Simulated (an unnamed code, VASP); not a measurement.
# Al7Cu (Al(100)-(2x1)-Cu surface alloy): VASP beside the unnamed code

One calculation is typed for both programs; each brings its own data sets and cutoff. How far apart do they land? The cell is taken from a series of runs on this material, whose earlier steps may have relaxed, scaled, displaced or heated it; both programs get it as it stands.

Program: the unnamed code. Level of theory: plane waves, with VASP 6.6.1 beside it; single point at LDA and single point at PBE with D3(BJ). Results are calculated unless marked as measured.

**1. The structure**

The cell holds 8 atoms: 7 Al and 1 Cu. Its edges and angles: a = 5.728 Å, b = 2.864 Å, c = 23.551 Å, α = 90.0°, β = 90.0°, γ = 90.0°. Vacuum lies along c.

**2. The unnamed code: single point, LDA**

The unnamed code runs on its default PAW (the set named soft_2) files.

With cell and atoms fixed, the geometry can't cause a difference; cores, projectors, grids and the points listed under the comparison can.

File input.yaml:

```yaml
crystal:
  lattice:
    - [5.7275649276, 0.0, 0.0]
    - [0.0, 2.8637824638, 0.0]
    - [0.0, 0.0, 23.551]
  atoms:
    - { symbol: Al, position: [0.25, 0.5, 0.3609188569] }
    - { symbol: Al, position: [0.75, 0.5, 0.3609188569] }
    - { symbol: Al, position: [0.0, 0.0, 0.446902467] }
    - { symbol: Al, position: [0.5, 0.0, 0.446902467] }
    - { symbol: Al, position: [0.2441845787, 0.5, 0.5354228688] }
    - { symbol: Al, position: [0.7558154213, 0.5, 0.5354228688] }
    - { symbol: Al, position: [0.0, 0.0, 0.6216422204] }
    - { symbol: Cu, position: [0.5, 0.0, 0.5984044488] }
kpoints:
  mp_grid: { grid: [10, 20, 1] }
hamiltonian:
  xc: lda
scf:
  occupations: { method: fermi_dirac, width: 0.05 }
  convergence: { dr2_threshold: 1.0e-09 }
  n_extra_bands: 18
efield:
  axis: 3
  dipole_correction: true
  ramp_position: 0.97
  ramp_width: 0.06
output:
  band_densities: [{ e_range: [-0.4, 0] }, { e_range: [0, 0.4] }]
  write_potential: true
  write_density: true
  volumetric_format: npy
```

The run is started by

```bash
$ dft run input.yaml --threads 2 --pin off --max-ram 3072MiB --backend cpu --events-out ev --progress --plain --runs-dir out
```

Numbers of over 12 decimals in the logs are rounded to 6 here.

What it wrote:

```text
scf.n_extra_bands = 18 over 20 filled bands (N_el = 40.0): the run solves 38 bands
Engine: dft, aarch64-unknown-linux-gnu
Pseudopotentials: kind: paw
Pseudopotential: Al, paw, valence charge 3, recommended cutoff 420 eV (normal), Al.paw
Pseudopotential: Cu, paw, valence charge 19, recommended cutoff 420 eV (normal), Cu.paw
Functional definition: SPW92
  exchange = slater_x
  correlation = pw_c
Crystal: 8 atoms, lattice volume = 386.295 Å³
Basis set: ecut = 420 eV, 7573 PW (Γ)
Bands: 38, of which v1, the nominal top of the filled ones, is band 20 counted from 1 (19 counted from 0)
Symmetry: 4 space group operations
Space group: Pmm2 (ITA 25), of the structure as read, at distance tolerance 7.3e-5 Å
k-points: 66 of 200
Non-local potential: Al, projectors of the file, l = 0: 2, l = 1: 2, l = 2: 1
Non-local potential: Cu, projectors of the file, l = 0: 3, l = 1: 2, l = 2: 3, l = 3: 1
PAW form: soft (Blöchl's): semilocal exchange-correlation on the pseudo side does not see the compensation charge
PAW frozen core: Al, regenerated for the run's functional, and the local potential with it (the file was generated under x = pbe(κ = 0.804, μ = 0.219515), c = pbe(β = 0.066725))
PAW frozen core: Cu, regenerated for the run's functional, and the local potential with it (the file was generated under x = pbe(κ = 0.804, μ = 0.219515), c = pbe(β = 0.066725))
PAW one-centre angular grid: Al, 110 points (default); XC on 64 Gauss nodes
PAW one-centre angular grid: Cu, 590 points (default); XC on 64 Gauss nodes
Initial density: superposition of atomic densities (neutral atoms: chi_scale 0, normalization atom), corrected by the library's trained network
Initial wavefunctions: pseudopotential atomic-orbital guess
Functional: x = slater, c = lda
SCF iter   1: F=—  HF=-10143.314048 eV  |F-HF|=—  |Δ(HF+E_count)|=         —  Δρ=4.31e-3  dr2=1.52e-1  ethr=1.77e-3  p=-0.018 e·Å  D=-8.36e-3 V/Å  ΔV_dip=0.20 eV  dr2_dipole=2.91e-2  V_vac-E_F(+/−)=4.57/4.37 eV  ⟨swp⟩=8.4  Hψ=14370  notcnv=0  defer=282
efield: sawtooth ramp at fractional position 0.9700 (set: `efield.ramp_position`, or a place that a band, a saddle search or an elastic batch's reference lends), width 0.0600; the density the first Hamiltonian is built on has a dipole p = -0.018 e·Å; the dipole correction subtracts the counter field D = -8.36e-3 V/Å, which shifts the + side's vacuum level by +0.20 eV against the − side's; the planar-averaged density in the ramp window peaks in size at 1.8e-5 e/Å³
preconditioner: auto → LDOS  [metal: Δε(μ)=0.002 eV  Ē_g=7.852 eV  σ=0.050 eV  W_gap=0.01  n_scr=36 (ndim 8)  ℏωp=10.7 eV  f_vac=0.558  D(μ)=3.45/eV (n_scr^D=18)  β→1.0]
SCF iter   2: F=—  HF=-10143.328853 eV  |F-HF|=—  |Δ(HF+E_count)|=   1.48e-2  Δρ=7.39e-3  dr2=1.28e-1  ethr=3.79e-4  p=-0.010 e·Å  D=-4.55e-3 V/Å  ΔV_dip=0.11 eV  dr2_dipole=1.29e-3  V_vac-E_F(+/−)=4.59/4.48 eV  ⟨swp⟩=2.4  Hψ=4917  notcnv=0  defer=600
SCF iter   3: F=—  HF=-10143.301045 eV  |F-HF|=—  |Δ(HF+E_count)|=   2.78e-2  Δρ=4.92e-4  dr2=8.07e-4  ethr=3.20e-4  p=-0.009 e·Å  D=-4.15e-3 V/Å  ΔV_dip=0.10 eV  dr2_dipole=4.81e-8  V_vac-E_F(+/−)=4.57/4.48 eV  ⟨swp⟩=2.0  Hψ=3235  notcnv=0  defer=600
SCF iter   4: F=—  HF=-10143.301206 eV  |F-HF|=—  |Δ(HF+E_count)|=   1.62e-4  Δρ=2.35e-4  dr2=2.84e-4  ethr=2.02e-6  p=-0.009 e·Å  D=-4.25e-3 V/Å  ΔV_dip=0.10 eV  dr2_dipole=2.20e-5  V_vac-E_F(+/−)=4.59/4.49 eV  ⟨swp⟩=2.0  Hψ=4068  notcnv=0  defer=601
SCF iter   5: F=—  HF=-10143.301275 eV  |F-HF|=—  |Δ(HF+E_count)|=   6.85e-5  Δρ=1.19e-4  dr2=6.26e-5  ethr=7.11e-7  p=-0.009 e·Å  D=-4.31e-3 V/Å  ΔV_dip=0.10 eV  dr2_dipole=3.21e-6  V_vac-E_F(+/−)=4.59/4.49 eV  ⟨swp⟩=2.0  Hψ=2442  notcnv=0  defer=601
SCF iter   6: F=—  HF=-10143.301274 eV  |F-HF|=—  |Δ(HF+E_count)|=   9.89e-7  Δρ=4.45e-5  dr2=6.60e-6  ethr=1.57e-7  p=-0.009 e·Å  D=-4.37e-3 V/Å  ΔV_dip=0.10 eV  dr2_dipole=1.43e-7  V_vac-E_F(+/−)=4.59/4.49 eV  ⟨swp⟩=1.8  Hψ=2571  notcnv=0  defer=601
SCF iter   7: F=—  HF=-10143.301275 eV  |F-HF|=—  |Δ(HF+E_count)|=   6.41e-7  Δρ=9.11e-6  dr2=3.36e-7  ethr=1.65e-8  p=-0.009 e·Å  D=-4.38e-3 V/Å  ΔV_dip=0.10 eV  dr2_dipole=5.26e-8  V_vac-E_F(+/−)=4.59/4.49 eV  ⟨swp⟩=2.3  Hψ=2914  notcnv=0  defer=601
SCF iter   8: F=—  HF=-10143.301249 eV  |F-HF|=—  |Δ(HF+E_count)|=   2.54e-5  Δρ=3.04e-6  dr2=2.97e-8  ethr=8.41e-10  p=-0.009 e·Å  D=-4.39e-3 V/Å  ΔV_dip=0.10 eV  dr2_dipole=6.01e-10  V_vac-E_F(+/−)=4.59/4.49 eV  ⟨swp⟩=1.9  Hψ=2677  notcnv=0  defer=601
SCF iter   9: F=-10143.301249 eV  HF=-10143.301249 eV  |F-HF|=2.41e-9  |Δ(HF+E_count)|=   5.73e-8  Δρ=2.94e-7  dr2=4.53e-10  ethr=2.50e-12  p=-0.009 e·Å  D=-4.39e-3 V/Å  ΔV_dip=0.10 eV  dr2_dipole=5.71e-12  V_vac-E_F(+/−)=4.59/4.49 eV  ⟨swp⟩=19.8  Hψ=15567  notcnv=0
SCF 1 converged in 9 iterations: F = -10143.301249 eV  dr2 = 4.53e-10
  greatest PAW one-centre occupation: 1.000 electrons in one spin orbital (limit 2), on the Cu atom at site 7 (counted from 0), in its partial waves of l = 0
WARN: The output density's exchange-correlation potential varies sharply where the density is thin. Do not read a vacuum level from v_tot or v_xc, or from such a field of the output density. On a cell that repeats whose density bears no net charge and no dipole along the vacuum's axis use v_es (v_loc + v_h of the components); under efield.dipole_correction with no amplitude use v_es + v_field, which holds any externa [...]
SCF converged after 9 iterations
Free energy (F): -10143.301249 eV
Harris-Foulkes:  -10143.301249 eV  (|F-HF|=2.41e-9)
Internal energy: -10143.272108 eV  (E = F + TS)
E sigma→0 (E₀):  -10143.286679 eV
Entropy (-TS):   -0.029141 eV (-3.643 meV/atom)
Fermi energy:    -0.170072 eV
Dipole field:    D = -0.004396 V/Å  (p = -0.009385 e·Å, saw-weighted, corrected)
Work function:   Φ+ = 4.5916 eV   Φ− = 4.4880 eV
Levels:          The Fermi level and band energies are counted from a zero that moves with the ramp; work functions are not
--- Per-component energies (eV) ---
  E_band       = -771.480746
  E_kinetic    = 450.941633
  E_local      = -23382.050574  (includes V_loc(G=0)·N_el)
  E_nonlocal   = 473.243269
  E_hartree    = 11240.595966
  E_xc         = -357.767134
  E_vxc        = -311.946540  (∫ρ·V_xc dr)
  E_paw        = -4697.282279  (= ΣΔE_a)
  E_vpaw       = -482.994393  (= ΣTr[D̂ρ^β])
  E_aug_tail   = 0.000181  (compensation charges beyond the density's cutoff)
  E_efield     = 0.000021  (sawtooth field / dipole correction)
  E_vefield    = 0.134023  (∫n·V_field dr)
  E_ewald      = 6128.207135
  E_core_change = 0.839676  (= ΣΔE_core)
  E_smearing   = -0.029141  (= −TS)
  E_closure    = -0.000000  (closes the sum)
  Σ components = -10143.301249   (vs F -10143.301249, Δ=0.00e0)
--- Band table (eV; the first three rows and the last of 66) ---
  k-point 0: bands = [... 16 lower, -3.0316, -2.4427, -1.9544, -1.4588, 0.4558, 0.8500, 1.6280, 3.1302, ... 14 higher]
  k-point 1: bands = [... 16 lower, -3.0263, -2.3837, -1.9195, -1.4180, 0.4971, 0.8953, 1.6684, 3.1765, ... 14 higher]
  k-point 2: bands = [... 16 lower, -3.0048, -2.2207, -1.8141, -1.2957, 0.6209, 1.0295, 1.7862, 3.2609, ... 14 higher]
  k-point 65: bands = [... 16 lower, -2.3359, -1.5882, -1.5195, -1.0488, -0.5082, 0.9367, 1.2756, 1.7769, ... 14 higher]
--- Band densities, each state counted as filled ---
  window                                       electrons  max residual (eV)  cut levels
  e_range: [-0.4, 0]                            1.450000             7.2e-6           0
  e_range: [0, 0.4]                             1.360000             3.5e-5           0
```

Run time: 2 min. Hardware: 2 threads of Arm Neoverse N1, shared host; peak memory 1.3 GiB.

Reading the cycles: dr2 is the Hartree energy of the density residual (eV), the measure of convergence; HF is the Harris–Foulkes estimate of the energy, which meets the free energy F at convergence.

**3. VASP: single point, LDA**

The same cell, functional (in two slightly different forms), mesh and smearing now go to VASP, with its own data sets and cutoff.

Lines of VASP's logs that name or quote its potential files are left out.

File INCAR:

```
SYSTEM = Al7Cu
PREC = Accurate
ENCUT = 520
EDIFF = 1E-06
NELM = 120
ISMEAR = -1
SIGMA = 0.05
LREAL = .FALSE.
ALGO = Normal
GGA = PW92
NBANDS = 24
LASPH = .TRUE.
LORBIT = 11
LWAVE = .FALSE.
LCHARG = .FALSE.
ISIF = 2
LDIPOL = .TRUE.
IDIPOL = 3
DIPOL = 0.5 0.5 0.489
LVHAR = .TRUE.
GGA_COMPAT = .FALSE.
NELMDL = -8
KPAR = 2
```

File POSCAR:

```
Al7Cu
1.0
    5.7275649276      0.0000000000      0.0000000000
    0.0000000000      2.8637824638      0.0000000000
    0.0000000000      0.0000000000     23.5510000000
Al Cu
7 1
Direct
    0.2500000000      0.5000000000      0.3609188569
    0.7500000000      0.5000000000      0.3609188569
    0.0000000000      0.0000000000      0.4469024670
    0.5000000000      0.0000000000      0.4469024670
    0.2441845787      0.5000000000      0.5354228688
    0.7558154213      0.5000000000      0.5354228688
    0.0000000000      0.0000000000      0.6216422204
    0.5000000000      0.0000000000      0.5984044488
```

File KPOINTS:

```
Automatic mesh
0
Gamma
10 20 1
0 0 0
```

Potentials, in the order of the species: Al and Cu (LDA family, release 64).

The run is started by

```bash
$ mpirun -np 2 vasp_std
```

What it wrote:

```text
[banner, memory and clock lines left out]
running    2 mpi-ranks, on    1 nodes
 distrk:  each k-point on    1 cores,    2 groups
 distr:  one band on    1 cores,    1 groups

 POSCAR found type information on POSCAR AlCu
 POSCAR found :  2 types and       8 ions
|                                                                             |
|               ----> ADVICE to this user running VASP <----                  |
|                                                                             |
|     You enforced a specific xc type in the INCAR file but a different       |
|     [... a line on the potential file left out ...]
|     I HOPE YOU KNOW WHAT YOU ARE DOING!                                     |
|                                                                             |

 LDA part: xc-table for (Slater(with rela. corr.)+PW92), standard interpolation
 POSCAR, INCAR and KPOINTS ok, starting setup
 FFT: planning ... GRIDC
 FFT: planning ... GRID_SOFT
 FFT: planning ... GRID
 WAVECAR not read
 entering main loop
       N       E                     dE             d eps       ncg     rms          rms(c)
DAV:   1     0.155682018641E+03    0.15568E+03   -0.10030E+04  3168   0.992E+02
DAV:   2    -0.245807054134E+02   -0.18026E+03   -0.16699E+03  3728   0.208E+02
DAV:   3    -0.342757198292E+02   -0.96950E+01   -0.92168E+01  4184   0.565E+01
DAV:   4    -0.347695204382E+02   -0.49380E+00   -0.49184E+00  4800   0.156E+01
DAV:   5    -0.347867761801E+02   -0.17256E-01   -0.17249E-01  5056   0.242E+00
DAV:   6    -0.347872766420E+02   -0.50046E-03   -0.50043E-03  5080   0.439E-01
DAV:   7    -0.347872961047E+02   -0.19463E-04   -0.19462E-04  5072   0.662E-02
DAV:   8    -0.347872969477E+02   -0.84298E-06   -0.84290E-06  4416   0.118E-02    0.167E+01
DAV:   9    -0.444523842377E+02   -0.96651E+01   -0.11541E+02  4752   0.313E+02    0.159E+01
DAV:  10    -0.351894308740E+02    0.92630E+01   -0.42664E+01  4864   0.766E+01    0.848E+00
DAV:  11    -0.319836045994E+02    0.32058E+01   -0.16193E+01  4384   0.220E+01    0.469E+00
DAV:  12    -0.315114310631E+02    0.47217E+00   -0.56333E+00  4728   0.626E+01    0.205E+00
DAV:  13    -0.314665503920E+02    0.44881E-01   -0.61697E-01  5048   0.155E+01    0.552E-01
DAV:  14    -0.314584612477E+02    0.80891E-02   -0.35391E-02  4416   0.106E+00    0.332E-01
[...]
DAV:  23    -0.314574832937E+02   -0.10968E-04   -0.24906E-06  3200   0.139E-02    0.304E-03
DAV:  24    -0.314574981597E+02   -0.14866E-04   -0.45169E-06  3640   0.454E-02    0.211E-03
DAV:  25    -0.314575014630E+02   -0.33034E-05   -0.34126E-07  2680   0.159E-02    0.576E-04
DAV:  26    -0.314575136934E+02   -0.12230E-04   -0.71292E-07  2752   0.553E-03    0.630E-04
DAV:  27    -0.314575169217E+02   -0.32283E-05   -0.13599E-07  2472   0.656E-03    0.342E-04
DAV:  28    -0.314575193236E+02   -0.24018E-05   -0.10199E-07  2416   0.414E-03    0.308E-04
DAV:  29    -0.314575203413E+02   -0.10178E-05   -0.53697E-08  2280   0.386E-03    0.171E-04
DAV:  30    -0.314575205897E+02   -0.24841E-06   -0.17096E-08  2416   0.212E-03
   1 F= -.31457521E+02 E0= -.31443031E+02  d E =-.289793E-01
```

Parts of OUTCAR (step 3):

```text
ion  position               nearest neighbor table
   1  0.250  0.500  0.361-   2 2.86   2 2.86   4 2.86   3 2.86   4 2.86   3 2.86
   2  0.750  0.500  0.361-   1 2.86   1 2.86   4 2.86   3 2.86   4 2.86   3 2.86
   3  0.000  0.000  0.447-   4 2.86   4 2.86   1 2.86   1 2.86   2 2.86   2 2.86   6 2.89   5 2.89
                             6 2.89   5 2.89
   4  0.500  0.000  0.447-   3 2.86   3 2.86   1 2.86   1 2.86   2 2.86   2 2.86   6 2.92   5 2.92
                             6 2.92   5 2.92
   5  0.244  0.500  0.535-   8 2.53   8 2.53   6 2.80   7 2.85   7 2.85   3 2.89   3 2.89   4 2.92
                             4 2.92   6 2.93
   6  0.756  0.500  0.535-   8 2.53   8 2.53   5 2.80   7 2.85   7 2.85   3 2.89   3 2.89   4 2.92
                             4 2.92   5 2.93
   7  0.000  0.000  0.622-   5 2.85   6 2.85   5 2.85   6 2.85   8 2.92   8 2.92
   8  0.500  0.000  0.598-   5 2.53   6 2.53   5 2.53   6 2.53   7 2.92   7 2.92

  LATTYP: Found a simple orthorhombic cell.
 ALAT       =     2.8637824638
 B/A-ratio  =     2.0000000000
 C/A-ratio  =     8.2237391623

 Subroutine GETGRP returns: Found  4 space group operations
 (whereof  4 operations were pure point group operations)

The static configuration has the point symmetry C_2v.

 Found     66 irreducible k-points:

   k-points           NKPTS =     66   k-points in BZ     NKDIM =     66   number of bands    NBANDS=     24

   dimension x,y,z NGX =    48 NGY =   24 NGZ =  180
   dimension x,y,z NGXF=    96 NGYF=   48 NGZF=  360

   ENCUT  =  520.0 eV  38.22 Ry    6.18 a.u.  10.65  5.32 43.79*2*pi/ulx,y,z

   NELECT =      32.0000    total number of electrons

 k-points in reciprocal lattice and weights: Automatic mesh
   0.00000000  0.00000000  0.00000000       0.005
   0.10000000  0.00000000  0.00000000       0.010
   0.20000000  0.00000000  0.00000000       0.010
   0.30000000  0.00000000  0.00000000       0.010
   0.40000000  0.00000000  0.00000000       0.010
   0.50000000  0.00000000  0.00000000       0.005
   0.00000000  0.05000000  0.00000000       0.010
   0.10000000  0.05000000  0.00000000       0.020
   0.20000000  0.05000000  0.00000000       0.020
[...]
0.40000000  0.50000000  0.00000000       0.010
   0.50000000  0.50000000  0.00000000       0.005

 dipolmoment           0.000000      0.000000      0.008740 electrons x Angstroem

 average (electrostatic) potential at core
       1 -79.1422       2 -79.1422       3 -79.0912       4 -79.1305       5 -79.0512
       6 -79.0512       7 -79.1742       8 -72.7651

 E-fermi :  -0.4230

 k-point     1 :       0.0000    0.0000    0.0000
  band No.  band energies     occupation
    ...
     12      -3.3768      2.00000
     13      -3.3306      2.00000
     14      -2.6956      2.00000
     15      -2.2085      2.00000
     16      -1.7116      2.00000
     17       0.1992      0.00001
     18       0.6089      0.00000
     19       1.3767      0.00000
     20       2.8859      0.00000
     21       3.0304      0.00000
    ...

 k-point     2 :       0.1000    0.0000    0.0000
  band No.  band energies     occupation
    ...
     12      -3.3306      2.00000
     13      -3.1706      2.00000
     14      -3.0794      2.00000
     15      -1.9608      2.00000
     16      -1.3356      2.00000
     17      -0.3492      0.37240
     18       1.0317      0.00000
     19       1.5296      0.00000
     20       2.3501      0.00000
     21       3.3367      0.00000
    ...

 k-point     3 :       0.2000    0.0000    0.0000
  band No.  band energies     occupation
    ...
     13      -3.2571      2.00000
     14      -2.5853      2.00000
     15      -1.8233      2.00000
     16      -0.9562      1.99995
     17      -0.4655      1.40171
     18       0.9367      0.00000
     19       1.8646      0.00000
     20       2.4543      0.00000
     21       3.0476      0.00000
     22       3.4545      0.00000
    ...

  Total       -7.2550166     -6.5830105     -2.1845963      0.0000000      0.0000000      0.0000000
  in kB      -30.0905132    -27.3033370     -9.0607129      0.0000000      0.0000000      0.0000000
  external PRESSURE =     -22.1515210 kB  Pullay stress =       0.0000000 kB

  energy-cutoff  :      520.00
  volume of cell :      386.30
      direct lattice vectors                 reciprocal lattice vectors
     5.727564928  0.000000000  0.000000000     0.174594267  0.000000000  0.000000000
     0.000000000  2.863782464  0.000000000     0.000000000  0.349188534  0.000000000
     0.000000000  0.000000000 23.551000000     0.000000000  0.000000000  0.042461042

 POSITION                                       TOTAL-FORCE (eV/Angst)
 -----------------------------------------------------------------------------------
      1.43189      1.43189      8.50000        -0.022627      0.000000      0.113490
      4.29567      1.43189      8.50000         0.022627      0.000000      0.113490
      0.00000      0.00000     10.52500         0.000000      0.000000      0.047796
      2.86378      0.00000     10.52500         0.000000      0.000000      0.148236
      1.39858      1.43189     12.60974         0.039367      0.000000      0.041760
      4.32898      1.43189     12.60974        -0.039367      0.000000      0.041760
      0.00000      0.00000     14.64030         0.000000      0.000000     -0.144120
      2.86378      0.00000     14.09302         0.000000      0.000000     -0.362411
 -----------------------------------------------------------------------------------
    total drift:                                0.000000      0.000000     -0.001061

  FREE ENERGIE OF THE ION-ELECTRON SYSTEM (eV)
  ---------------------------------------------------
  free  energy   TOTEN  =       -31.4575205897 eV

  energy  without entropy=      -31.4285413140  energy(sigma->0) =      -31.44303095

 vacuum level on the upper side and lower side of the slab         4.164         4.068

 total charge
# of ion       s       p       d       tot
------------------------------------------
    1        0.482   0.296   0.000   0.778
    2        0.482   0.296   0.000   0.778
    3        0.446   0.338   0.000   0.784
    4        0.446   0.336   0.000   0.781
    5        0.432   0.355   0.000   0.787
    6        0.432   0.355   0.000   0.787
    7        0.492   0.276   0.000   0.768
    8        0.472   0.296   9.189   9.957
--------------------------------------------------
tot          3.683   2.548   9.189  15.420

[... 3 further parts left out ...]
```

**4. Side by side**

Known differences besides the potentials themselves: the data sets differ in valence electrons: 40 a cell in the unnamed code, 32 in VASP; the data sets hold 40 valence electrons in the unnamed code (default PAW (the set named soft_2) files) and 32 in VASP; the cutoff is 420 eV in the unnamed code and 520 eV in VASP; VASP's log shows a relativistic correction to its local exchange, the unnamed code's none. Total energies have different zeros and are not compared.

Both answers:

```
                                   quantity  unnamed  VASP  difference
 work function, lower of the two faces (eV)    4.49  4.49        0.00
work function, higher of the two faces (eV)    4.59  4.59        0.00
```

[end of part 1 of 2]

[Lines on the potential files, build, host, timing and source positions are cut from VASP's logs without a mark.]

[Logs are printed without paths, hosts, clocks, repeated set-up lines and the standing remarks that a program may print on its own settings, such as how far it seeks lower states.]

[Hosts, paths, dates, database ids (printed as entryN), source tags and the programs' standing remarks are cut or masked in the printed files.]
